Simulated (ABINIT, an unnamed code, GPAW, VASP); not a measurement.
One structure in several programs: KMgF₃ (P1, 5 atoms in the cell)

Self-consistent single point, at a second geometry (atoms moved at random). First geometry:

```xyz
5
Lattice="3.9900 0.0000 0.0000 0.0000 3.9900 0.0000 0.0000 0.0000 3.9900" Properties=species:S:1:pos:R:3 pbc="T T T"
K      0.0000     0.0000     0.0000
Mg     1.9950     1.9950     1.9950
F      1.9950     0.0000     1.9950
F      0.0000     1.9950     1.9950
F      1.9950     1.9950     0.0000
```

Second geometry:
```
CELL_PARAMETERS angstrom
      3.99000     0.00000     0.00000
      0.00000     3.99000     0.00000
      0.00000     0.00000     3.99000
ATOMIC_POSITIONS crystal
  K  0.99994 0.00478 0.01510
  Mg 0.50074 0.49968 0.50090
  F  0.50486 0.98451 0.49861
  F  0.00409 0.50377 0.49048
  F  0.49036 0.50726 0.99491
```

Shared settings, as the unnamed code writes them: kpoints.mp_grid.grid = 4 4 4; scf.occupations.method = fermi_dirac; scf.occupations.width = 0.05 eV. Potentials and cutoffs stand in the table.

```json
[
 {"code": "GPAW", "model": "PBE, GPAW PAW datasets PBE (gpaw-data 1.0.1)", "ΔF from the first geometry (meV/atom)": "8.6", "pressure (GPa)": "–", "largest force (eV/Å)": "0.810", "gap on the mesh (eV)": "7.286", "cutoff": "950 eV"},
 {"code": "unnamed code", "model": "PBE, default PAW files", "ΔF from the first geometry (meV/atom)": "8.5", "pressure (GPa)": "3.32", "largest force (eV/Å)": "0.801", "gap on the mesh (eV)": "7.291", "cutoff": "420 eV"},
 {"code": "ABINIT", "model": "PBE, PAW (JTH v2.0 PBE PAW)", "ΔF from the first geometry (meV/atom)": "8.4", "pressure (GPa)": "3.71", "largest force (eV/Å)": "0.812", "gap on the mesh (eV)": "7.271", "cutoff": "48 Ry"},
 {"code": "VASP", "model": "PBE, VASP's PBE PAW potentials (set 64)", "ΔF from the first geometry (meV/atom)": "8.8", "pressure (GPa)": "-4.76", "largest force (eV/Å)": "0.819", "gap on the mesh (eV)": "7.283", "cutoff": "400 eV"}
]
```

Size of the force on each atom (eV/Å): Sizes of forces hide their directions.

```
code       K1    Mg2     F3     F4     F5
------  -----  -----  -----  -----  -----
GPAW    0.176  0.386  0.810  0.292  0.316
unnamed  0.176  0.372  0.801  0.292  0.316
ABINIT  0.181  0.383  0.812  0.288  0.310
VASP    0.183  0.373  0.819  0.303  0.327
```

A dash marks a value that a program does not give, or that is left out as unsure.

Gaps are read on the mesh.

The spread over the programs that give each value: ΔF from the first geometry within 0.4 meV/atom; pressure within 8.47 GPa; largest force within 0.018 eV/Å; gap on the mesh within 0.020 eV.

The unnamed code's pressure is given at a fixed set of plane waves, as the other plane-wave codes print theirs; with its correction for the finite basis it is 3.84 GPa (the shift of 0.51 GPa shows how far the cutoff is from converged). The pressure of GPAW is left out: its cutoff lies under the one at which its stress was checked. In the pressure, VASP (by 8.08) lies more than 1 GPa from the median of the plane-wave programs.

VASP's run is marked for a possible Pulay error in its stress at this cutoff; no cutoff test was made.

The starting cell has typed, rounded lattice constants, without a prior relaxation at this level. For this run, on top of that: atoms moved at random.

Left out of this page: Quantum ESPRESSO, FLEUR and SIESTA (not drawn, or without a comparable value); CP2K (unsound by tests on forces, stress, charge or solver warnings).

Keys are those of the unnamed code.
